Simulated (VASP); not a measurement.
# ScPtO3 (P1) in VASP: single point with r2SCAN

Aim: the single point of ScPtO3 with r2SCAN.

Program: VASP 6.6.1. These are calculated values, not measurements. Logs are shortened: lines on timing, memory, paths and dates and some standing lists are left out, and cuts for length are marked.

**1. The structure**

The typed cell holds 10 atoms: a = 3.128 Å, b = 5.181 Å, c = 7.269 Å, α = 89.94°, β = 89.11°, γ = 71.25°.

The cell was built by a generator and needn't be a form met in nature.

**2. Single point, r2SCAN**

Input file POSCAR:

```
ScPtO3
1.0
    3.1272537000     -0.0323283500     -0.0241681800
    1.6149271300     -4.9231233700     -0.0024552800
    0.0568449900      0.0142727500     -7.2683962000
O Sc Pt
6 2 2
Direct
    0.9309270000      0.1967510000      0.7293030000
    0.0897300000      0.8663110000      0.2368200000
    0.6346030000      0.7418760000      0.9518540000
    0.3363490000      0.2515190000      0.4584820000
    0.3503740000      0.2440760000      0.0541400000
    0.6798630000      0.7530470000      0.5420900000
    0.2161310000      0.4899560000      0.7471000000
    0.7419480000      0.4912510000      0.2549520000
    0.9742530000      0.9840180000      0.0001600000
    0.9716450000      0.0112290000      0.5035350000
```

Input file INCAR.step1:

```
SYSTEM = ScPtO3
PREC = Accurate ; ENCUT = 520
ISMEAR = -1 ; SIGMA = 0.1
LREAL = .FALSE. ; LASPH = .TRUE.
NELM = 60 ; NBANDS = 50
GGA = PE ; ALGO = Normal
EDIFF = 1E-4 ; LWAVE = .TRUE.
LCHARG = .FALSE.
```

Input file INCAR.step2:

```
SYSTEM = ScPtO3
PREC = Accurate ; ENCUT = 520
EDIFF = 1E-6 ; ISMEAR = -1
SIGMA = 0.1 ; LREAL = .FALSE.
LASPH = .TRUE. ; NELM = 60
ALGO = Normal ; ISIF = 2
LWAVE = .FALSE. ; LCHARG = .FALSE.
METAGGA = R2SCAN ; LMIXTAU = .TRUE.
NBANDS = 50 ; ISTART = 1
```

Input file KPOINTS:

```
Automatic mesh
0
Gamma
  6 4 3
  0 0.5 0.5
```

Potentials or basis: VASP PAW PBE potentials, release 64 (O, Sc_sv, Pt).

Run with:

```console
$ cat potpaw_PBE.64/O/POTCAR potpaw_PBE.64/Sc_sv/POTCAR potpaw_PBE.64/Pt/POTCAR > POTCAR
$ cp INCAR.step1 INCAR
$ mpirun -np 1 vasp_std > vasp.out
$ cp INCAR.step2 INCAR
$ mpirun -np 1 vasp_std > vasp.out
```

OUTCAR:

```text
SYSTEM = ScPtO3
   PREC = Accurate
   ENCUT = 520
   EDIFF = 1E-6
   ISMEAR = -1
   LREAL = .FALSE.
   LASPH = .TRUE.
   NELM = 60
   ISIF = 2
   METAGGA = R2SCAN
   ISTART = 1

 ion  position               nearest neighbor table
   1  0.931  0.197  0.729-  10 1.88   7 2.00   9 2.24   7 2.26
   2  0.090  0.866  0.237-   9 1.83  10 2.06   8 2.33   8 2.52
   3  0.635  0.742  0.952-   9 1.92   9 2.07   7 2.37   8 2.53   7 2.61
   4  0.336  0.252  0.458-  10 1.96  10 2.01   7 2.40   8 2.41   8 2.51
   5  0.350  0.244  0.054-   9 2.02   9 2.09   8 2.40   8 2.52   7 2.54
   6  0.680  0.753  0.542-  10 1.86  10 2.21   7 2.34   8 2.46
   7  0.216  0.490  0.747-   1 2.00   1 2.26   6 2.34   3 2.37   4 2.40   5 2.54   3 2.61   9 3.04
                            10 3.12  10 3.31  10 3.34
   8  0.742  0.491  0.255-   2 2.33   5 2.40   4 2.41   6 2.46   4 2.51   2 2.52   5 2.52   3 2.53
                            10 2.97   9 3.10   9 3.41   9 3.45
   9  0.974  0.984  0.000-   2 1.83   3 1.92   5 2.02   3 2.07   5 2.09   1 2.24   7 3.04   8 3.10
                             8 3.41   8 3.45
  10  0.972  0.011  0.504-   6 1.86   1 1.88   4 1.96   4 2.01   2 2.06   6 2.21   8 2.97   7 3.12
                             7 3.31   7 3.34

  LATTYP: Found a triclinic cell.
 ALAT       =     3.1275141770
 B/A-ratio  =     1.6566606035
 C/A-ratio  =     2.3240925816
 COS(alpha) =     0.0010456580
 COS(beta)  =     0.0155269899
 COS(gamma) =     0.3214875386

  Lattice vectors:

 A1 = (   3.1272537000,  -0.0323283500,  -0.0241681800)
 A2 = (   1.6149271300,  -4.9231233700,  -0.0024552800)
 A3 = (   0.0568449900,   0.0142727500,  -7.2683962000)

Analysis of symmetry for initial positions (statically):
=====================================================================
 Subroutine PRICEL returns:
 Original cell was already a primitive cell.

 Routine SETGRP: Setting up the symmetry group for a
 triclinic supercell.

 Subroutine GETGRP returns: Found  1 space group operations
 (whereof  1 operations were pure point group operations)
 out of a pool of  2 trial point group operations.

The static configuration has the point symmetry C_1 .

Analysis of symmetry for dynamics (positions and initial velocities):
=====================================================================
 Subroutine PRICEL returns:
 Original cell was already a primitive cell.

 Routine SETGRP: Setting up the symmetry group for a
 triclinic supercell.

 Subroutine GETGRP returns: Found  1 space group operations
 (whereof  1 operations were pure point group operations)
[... 128 lines left out ...]
   PSTRESS=    0.0 pullay stress
   NELECT =      78.0000    total number of electrons
   NUPDOWN=      -1.0000    fix difference up-down
   EMIN   =  10.00;   EMAX   =-10.00  energy-range for DOS
   EFERMI =   0.00;   METHOD = LEGACY
   ISMEAR =    -1;   SIGMA  =   0.10  broadening in eV -4-tet -1-fermi 0-gaus
   EFERMI_NEDOS =   21; number of points for ismear=-14 and -15
   IALGO  =     38    algorithm
   IMIX   =      4    mixing-type and parameters
     AMIX     =   0.40;   BMIX     =  1.00
     AMIX_MAG =   1.60;   BMIX_MAG =  1.00
  volume/ion in A,a.u.               =      11.15        75.26
  Fermi-wavevector in a.u.,A,eV,Ry     =   1.453204  2.746158 28.732817  2.111802
  Thomas-Fermi vector in A             =   2.570498
   LORBIT       =      0    0 simple, 1 ext, 2 COOP (PROOUT), +10 PAW based schemes
   METAGGA = R2SCAN    functional components
   LHFCALC =     F    Hartree Fock is set to
   AEXX    =    0.0000 exact exchange contribution
   IVDW    =     0    specifies the selected vdW correction
   LEPSILON=     F    determine dielectric tensor
   LRPA    =     F    only Hartree local field effects (RPA)
 non-spin polarized calculation
  energy-cutoff  :      520.00
  volume of cell :      111.52
 maximum number of plane-waves:      3020
   NGX = 11   NGY = 19   NGZ = 27

 number of electron      78.0000014 magnetization

 Free energy of the ion-electron system (eV)
  ---------------------------------------------------
  ext. energy  EPLUGINS =         0.00000000
  ---------------------------------------------------
  free energy    TOTEN  =      -176.69322803 eV

  energy without entropy =     -176.49217603  energy(sigma->0) =     -176.59270203

 E-fermi :   8.0329     XC(G=0): -12.5768

 val. band max:        8.0284911267   @ k =  -0.0000   0.1250   0.5000
 cond. band min:       8.0354680562   @ k =   0.3333   0.3750   0.5000
 fundamental gap:      0.0069769295
 Fermi energy:         8.0328650481

 k-point     1 :       0.0000    0.1250    0.1667
  band No.  band energies     occupation
      1     -45.6107      2.00000
      2     -45.2773      2.00000
      3     -23.2905      2.00000
      4     -23.2500      2.00000
      5     -23.0433      2.00000
      6     -23.0380      2.00000
[... 1261 lines left out ...]
     49      10.3943      0.00000
     50      10.6177      0.00000

 [... further k-points ...]

------------------------ aborting loop because EDIFF is reached ----------------------------------------

  FORCE on cell =-STRESS in cart. coord.  units (eV):
  Direction    XX          YY          ZZ          XY          YZ          ZX
  --------------------------------------------------------------------------------------
  -------------------------------------------------------------------------------------
  Total       15.4798660      5.2844694      7.4570836     -4.2036988      0.1729522      0.4576433
  in kB      222.4019696     75.9229056    107.1372373    -60.3952831      2.4848354      6.5750415
  external PRESSURE =     135.1540375 kB  Pullay stress =       0.0000000 kB

 VOLUME and BASIS-vectors are now :
 -----------------------------------------------------------------------------
  energy-cutoff  :      520.00
  volume of cell :      111.52
      direct lattice vectors                 reciprocal lattice vectors
     3.127253700 -0.032328350 -0.024168180     0.320878476  0.105256084  0.002716229
     1.614927130 -4.923123370 -0.002455280    -0.002110183 -0.203815077 -0.000416729
     0.056844990  0.014272750 -7.268396200    -0.001066242 -0.000281138 -0.137590824

 POSITION                                       TOTAL-FORCE (eV/Angst)
 -----------------------------------------------------------------------------------
      3.27044     -0.98832     -5.32385        -1.577998     -1.427132     -4.324273
      1.69310     -4.26448     -1.72560        -0.040585      4.913952     -4.458319
      3.23675     -3.65928     -6.93561        -1.486201      3.506068      0.667924
      1.48410     -1.24259     -3.34118         0.044300     -3.788518      1.295911
      1.49295     -1.21217     -0.40258        -0.617996     -2.452358     -0.380925
      3.37304     -3.72159     -3.95840        -2.801513      4.177394     -0.877289
      1.50961     -2.40844     -5.43665         0.263067     -0.236937      0.000546
      3.12809     -2.43884     -1.87223         0.134034     -0.875679      0.002291
      4.63586     -4.87594     -0.02712         2.560784     -4.100536      4.638075
      3.08534     -0.07951     -3.68340         3.522109      0.283746      3.436059
 -----------------------------------------------------------------------------------
    total drift:                               -0.000020     -0.005134     -0.004170

  FREE ENERGIE OF THE ION-ELECTRON SYSTEM (eV)
  ---------------------------------------------------
  free  energy   TOTEN  =      -176.6932280332 eV

  energy  without entropy=     -176.4921760260  energy(sigma->0) =     -176.59270203
```

OUTCAR.step1:

```text
SYSTEM = ScPtO3
   PREC = Accurate
   ENCUT = 520
   ISMEAR = -1
   LREAL = .FALSE.
   LASPH = .TRUE.
[... 1533 lines left out ...]
      3.12809     -2.43884     -1.87223         0.106781     -0.833692      0.004087
      4.63586     -4.87594     -0.02712         2.453358     -4.098500      4.669073
      3.08534     -0.07951     -3.68340         3.378832      0.301728      3.403559
 -----------------------------------------------------------------------------------
    total drift:                               -0.000342     -0.001748      0.002380

  FREE ENERGIE OF THE ION-ELECTRON SYSTEM (eV)
  ---------------------------------------------------
  free  energy   TOTEN  =       -67.6392566733 eV

  energy  without entropy=      -67.4321609649  energy(sigma->0) =      -67.53570882
```

OSZICAR.step1:

```text
N       E                     dE             d eps       ncg     rms          rms(c)
DAV:   1     0.121429415729E+04    0.12143E+04   -0.37022E+04  3608   0.168E+03
DAV:   2     0.120933815221E+03   -0.10934E+04   -0.10535E+04  3614   0.547E+02
DAV:   3    -0.677409062349E+02   -0.18867E+03   -0.17630E+03  5468   0.210E+02
DAV:   4    -0.834924346560E+02   -0.15752E+02   -0.15172E+02  5928   0.731E+01
DAV:   5    -0.839233899621E+02   -0.43096E+00   -0.41047E+00  5960   0.107E+01    0.579E+01
DAV:   6    -0.694657146175E+02    0.14458E+02   -0.98785E+01  5536   0.587E+01    0.374E+01
DAV:   7    -0.696352469863E+02   -0.16953E+00   -0.21172E+01  5688   0.348E+01    0.328E+01
DAV:   8    -0.678176135647E+02    0.18176E+01   -0.76307E+00  5736   0.182E+01    0.997E+00
DAV:   9    -0.677765647128E+02    0.41049E-01   -0.17442E+00  5672   0.836E+00    0.765E+00
DAV:  10    -0.676586232036E+02    0.11794E+00   -0.73016E-01  5872   0.523E+00    0.143E+00
DAV:  11    -0.676419465178E+02    0.16677E-01   -0.10604E-01  6000   0.225E+00    0.906E-01
DAV:  12    -0.676401016878E+02    0.18448E-02   -0.24233E-02  5800   0.111E+00    0.406E-01
DAV:  13    -0.676393362570E+02    0.76543E-03   -0.43589E-03  6200   0.452E-01    0.280E-01
DAV:  14    -0.676392852994E+02    0.50958E-04   -0.19147E-03  5368   0.254E-01    0.106E-01
DAV:  15    -0.676392566733E+02    0.28626E-04   -0.15792E-04  2704   0.113E-01
   1 F= -.67639257E+02 E0= -.67535709E+02  d E =-.207096E+00
```

Run time: 6.7 min. Hardware: 1 thread of Intel Xeon 6975P-C (Granite Rapids), shared host; peak memory 0.33 GiB.

Results:

* Free energy: -176.6932 eV
* Pressure: 13.5 GPa
* Largest force: 6.700 eV/Å
* Band gap on the k mesh: none (metal or under the smearing width)

Forces on the atoms (eV/Å):
```
O   -1.578 -1.427 -4.324
O   -0.041  4.914 -4.458
O   -1.486  3.506  0.668
O    0.044 -3.789  1.296
O   -0.618 -2.452 -0.381
O   -2.802  4.177 -0.877
Sc   0.263 -0.237  0.001
Sc   0.134 -0.876  0.002
Pt   2.561 -4.101  4.638
Pt   3.522  0.284  3.436
```

Stress tensor (GPa, compression positive):
```
22.24 -6.04  0.66
-6.04  7.59  0.25
 0.66  0.25 10.71
```

Caveat: the PAW data sets were made with another functional, which shifts forces and pressure a little.
